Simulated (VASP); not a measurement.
Given:

```
CELL_PARAMETERS angstrom
      0.00000     3.25890     3.25890
      3.25890     0.00000     3.25890
      3.25890     3.25890     0.00000
ATOMIC_POSITIONS crystal
  Mg 0.25000 0.25000 0.25000
  Mg 0.75000 0.75000 0.75000
  Ge 0.00000 0.00000 0.00000
```

The numbers are results of PBE GGA, VASP's PBE PAW potentials (set 64) (plane waves; VASP), not measurements. Numerical set-up: 400 eV cut-off, 6×6×6 Γ-centred mesh, Gaussian smearing of 0.050 eV, potentials Mg Ge_d.

Question: Give the stress tensor in GPa (positive for a compressed cell).

Answer: 
```
-2.39   0.00   0.00
 0.00  -2.39   0.00
 0.00   0.00  -2.39
```
The pressure is its mean diagonal, -2.39 GPa.

The compound is Mg2Ge in the antifluorite structure. The cell was not relaxed at this level. The run is one of a series of settings (KPOINTS 6×6×6 Γ-centred mesh against the base run), some of them coarse on purpose.
